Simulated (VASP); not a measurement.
A convergence study with VASP on Re (hcp): one setting is varied, all else stays as given below, so the limit is that of these other settings.

```
CELL_PARAMETERS angstrom
      1.38000    -2.39023     0.00000
      1.38000     2.39023     0.00000
      0.00000     0.00000     4.46000
ATOMIC_POSITIONS crystal
  Re 0.33333 0.66667 0.25000
  Re 0.66667 0.33333 0.75000
```

These are PBEsol GGA, VASP's PBE PAW potentials (set 64) (plane waves; VASP) values and carry that method's errors. The tightest run used: 550 eV cut-off, 19×19×10 Γ-centred mesh, tetrahedra with Blöchl corrections, potentials Re.

```json
[
 {"setting": "3×3×2 mesh", "E (eV/atom)": "-13.0482", "pressure (GPa)": "4.35", "irreducible k-points": "6"},
 {"setting": "4×4×2 mesh", "E (eV/atom)": "-13.2728", "pressure (GPa)": "-3.96", "irreducible k-points": "8"},
 {"setting": "5×5×3 mesh", "E (eV/atom)": "-13.3901", "pressure (GPa)": "-4.90", "irreducible k-points": "10"},
 {"setting": "6×6×3 mesh", "E (eV/atom)": "-13.4110", "pressure (GPa)": "-4.61", "irreducible k-points": "14"},
 {"setting": "7×7×4 mesh", "E (eV/atom)": "-13.3624", "pressure (GPa)": "-4.32", "irreducible k-points": "24"},
 {"setting": "8×8×4 mesh", "E (eV/atom)": "-13.3609", "pressure (GPa)": "-3.87", "irreducible k-points": "30"},
 {"setting": "9×9×5 mesh", "E (eV/atom)": "-13.3679", "pressure (GPa)": "-3.93", "irreducible k-points": "36"},
 {"setting": "10×10×5 mesh", "E (eV/atom)": "-13.3691", "pressure (GPa)": "-4.15", "irreducible k-points": "42"}
]
```

Q: These are the cheaper rows. Estimate the results at 19×19×10 mesh, and how far the last row shown lies from them.

A: 
```tsv
quantity	tightest run	last row shown is off by
E (eV/atom)	-13.3669	-0.0023
pressure (GPa)	-4.13	-0.02
```

The compound is Re in the hcp structure. The cell was not relaxed at this level.
